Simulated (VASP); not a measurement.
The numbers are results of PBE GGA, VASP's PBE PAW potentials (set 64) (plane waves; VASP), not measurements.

The input files of a VASP run:

**KPOINTS**
```
Automatic mesh
0
Gamma
  8 8 8
```

INCAR:
```
SYSTEM = EuS
ISIF = 3
NELM = 100
ENCUT = 480   ! plane-wave cut-off (eV)
PSTRESS = 50   ! kbar
LCHARG = .FALSE.
PREC = Accurate
GGA = PE   ! PBE
IBRION = 2
LMAXMIX = 6
LASPH = .TRUE.   ! aspherical one-centre terms
ALGO = Normal
LREAL = .FALSE.   ! projection in real space or not
EDIFF = 1E-7   ! SCF stop (eV)
SIGMA = 0.05
EDIFFG = -0.01
LWAVE = .FALSE.
NSW = 40
ISMEAR = 0   ! Gaussian
```

### POSCAR
```
EuS
1
    0.0000000000     2.9379275562     2.9379275562
    2.9379275562     0.0000000000     2.9379275562
    2.9379275562     2.9379275562     0.0000000000
Eu S
1 1
Direct
  0.0000000000   0.0000000000   0.0000000000
  0.5000000000   0.5000000000   0.5000000000
```

POTCAR, in this order: Eu_2 S (PBE.64 set). Program: vasp_std.

What VASP printed:

File OUTCAR:
```
 ion  position               nearest neighbor table
   1  0.000  0.000  0.000-   2 2.94   2 2.94   2 2.94   2 2.94   2 2.94   2 2.94
   2  0.500  0.500  0.500-   1 2.94   1 2.94   1 2.94   1 2.94   1 2.94   1 2.94
  LATTYP: Found a face centered cubic cell.
 ALAT       =     5.8758551124
 Subroutine PRICEL returns:
 Original cell was already a primitive cell.
 Subroutine GETGRP returns: Found 48 space group operations
The static configuration has the point symmetry O_h .
The dynamic configuration has the point symmetry O_h .
 Subroutine INISYM returns: Found 48 space group operations
 Subroutine IBZKPT returns following result:
 Found     29 irreducible k-points:

 Following reciprocal coordinates:
            Coordinates               Weight
  0.000000  0.000000  0.000000      1.000000
  0.125000  0.000000  0.000000      8.000000
  0.250000  0.000000  0.000000      8.000000
  0.375000  0.000000  0.000000      8.000000
  0.500000  0.000000  0.000000      4.000000
  0.125000  0.125000  0.000000      6.000000
  0.250000  0.125000  0.000000     24.000000
  0.375000  0.125000  0.000000     24.000000
  0.500000  0.125000  0.000000     24.000000
...
```

### OSZICAR
```
       N       E                     dE             d eps       ncg     rms          rms(c)
DAV:   1     0.719180645386E+02    0.71918E+02   -0.56232E+03   646   0.105E+03
DAV:   2    -0.434320882715E+01   -0.76261E+02   -0.72139E+02   961   0.296E+02
DAV:   3    -0.108189520502E+02   -0.64757E+01   -0.63366E+01  1049   0.645E+01
DAV:   4    -0.109147999693E+02   -0.95848E-01   -0.95703E-01  1020   0.707E+00
DAV:   5    -0.109164481340E+02   -0.16482E-02   -0.16474E-02   991   0.875E-01    0.137E+01
DAV:   6    -0.106192273493E+02    0.29722E+00   -0.89706E-01  1036   0.565E+00    0.960E+00
DAV:   7    -0.106342534781E+02   -0.15026E-01   -0.17257E-01  1089   0.278E+00    0.313E+00
DAV:   8    -0.106369373066E+02   -0.26838E-02   -0.23608E-02  1006   0.106E+00    0.117E-01
DAV:   9    -0.106373125328E+02   -0.37523E-03   -0.75098E-04   818   0.235E-01    0.119E-01
DAV:  10    -0.106376388465E+02   -0.32631E-03   -0.49185E-04   853   0.168E-01    0.704E-02
DAV:  11    -0.106376280027E+02    0.10844E-04   -0.75942E-05  1049   0.569E-02    0.216E-02
DAV:  12    -0.106376289059E+02   -0.90317E-06   -0.31024E-06   797   0.152E-02    0.106E-02
DAV:  13    -0.106376288947E+02    0.11207E-07   -0.80331E-07  1108   0.755E-03
   1 F= -.90548776E+01 E0= -.90548776E+01  d E =-.905488E+01
       N       E                     dE             d eps       ncg     rms          rms(c)
DAV:   1    -0.111729124827E+02   -0.53528E+00   -0.13948E+01   874   0.380E+01    0.808E+00
DAV:   2    -0.106478776806E+02    0.52503E+00   -0.86444E-01   949   0.608E+00    0.309E+00
DAV:   3    -0.105141205307E+02    0.13376E+00   -0.26668E-01   975   0.442E+00    0.186E+00
DAV:   4    -0.105038552892E+02    0.10265E-01   -0.14408E-02  1029   0.161E+00    0.124E+00
DAV:   5    -0.105009991391E+02    0.28562E-02   -0.10017E-02  1011   0.123E+00    0.255E-01
DAV:   6    -0.105009258186E+02    0.73320E-04   -0.66557E-04  1018   0.193E-01    0.410E-02
DAV:   7    -0.105009288043E+02   -0.29857E-05   -0.12395E-05  1005   0.345E-02    0.179E-02
DAV:   8    -0.105009282319E+02    0.57236E-06   -0.10806E-06  1005   0.811E-03    0.792E-03
DAV:   9    -0.105009283489E+02   -0.11699E-06   -0.11599E-07   484   0.254E-03    0.276E-03
DAV:  10    -0.105009283686E+02   -0.19721E-07   -0.21203E-08   460   0.272E-03
   2 F= -.90926467E+01 E0= -.90926467E+01  d E =-.377691E-01
       N       E                     dE             d eps       ncg     rms          rms(c)
DAV:   1    -0.106743261931E+02   -0.17340E+00   -0.18404E+00   916   0.136E+01    0.269E+00
DAV:   2    -0.106049676594E+02    0.69359E-01   -0.11556E-01   949   0.222E+00    0.119E+00
DAV:   3    -0.105868884380E+02    0.18079E-01   -0.37382E-02   963   0.164E+00    0.528E-01
DAV:   4    -0.105854915102E+02    0.13969E-02   -0.22464E-03  1037   0.613E-01    0.365E-01
DAV:   5    -0.105852581316E+02    0.23338E-03   -0.99570E-04  1023   0.372E-01    0.103E-01
DAV:   6    -0.105852331132E+02    0.25018E-04   -0.11055E-04  1023   0.734E-02    0.106E-02
DAV:   7    -0.105852321116E+02    0.10016E-05   -0.20924E-06  1024   0.143E-02    0.470E-03
DAV:   8    -0.105852322647E+02   -0.15314E-06   -0.70048E-08   522   0.239E-03    0.128E-03
DAV:   9    -0.105852322068E+02    0.57927E-07   -0.10457E-08   463   0.208E-03
   3 F= -.91147432E+01 E0= -.91147432E+01  d E =-.598656E-01
```

File OUTCAR:
```
------------------------ aborting loop because EDIFF is reached ----------------------------------------
  FORCE on cell =-STRESS in cart. coord.  units (eV):
  Direction    XX          YY          ZZ          XY          YZ          ZX
  --------------------------------------------------------------------------------------
  Total        1.4667319      1.4667319      1.4667319     -0.0000000     -0.0000000      0.0000000
  in kB       49.8722514     49.8722514     49.8722514     -0.0000000     -0.0000000      0.0000000
  external PRESSURE =      -0.1277486 kB  Pullay stress =      50.0000000 kB
  volume of cell :       47.12
      direct lattice vectors                 reciprocal lattice vectors
    -0.000000000  2.866756367  2.866756367    -0.174413147  0.174413147  0.174413147
     2.866756367  0.000000000  2.866756367     0.174413147 -0.174413147  0.174413147
     2.866756367  2.866756367  0.000000000     0.174413147  0.174413147 -0.174413147
  FREE ENERGIE OF THE ION-ELECTRON SYSTEM (eV)
  ---------------------------------------------------
  free  energy   TOTEN  =       -10.5852322068 eV

  energy  without entropy=      -10.5852322068  energy(sigma->0) =      -10.58523221
  enthalpy is  TOTEN    =        -9.1147432241 eV   P V=        1.4704889827

 reached required accuracy - stopping structural energy minimisation
```
(Selected blocks of OUTCAR.)

File CONTCAR:
```
EuS
   1.00000000000000
    -0.0000000000000000    2.8667563673757801    2.8667563673757801
     2.8667563673757801    0.0000000000000000    2.8667563673757801
     2.8667563673757801    2.8667563673757801    0.0000000000000000
  Eu              S
     1     1
Direct
     0.0000000000000000    0.0000000000000000    0.0000000000000000
     0.5000000000000000    0.5000000000000000    0.5000000000000000
```

The 4f electrons are frozen in the core of the lanthanide potential, so 4f levels, which can set the real gap, and their magnetism are missing. Energy and stress use the plane-wave basis of the starting cell.

The compound is EuS in the rock salt structure. This run relaxes it under an external pressure of 5 GPa. Symmetry was kept, so distortions that lower it aren't found.
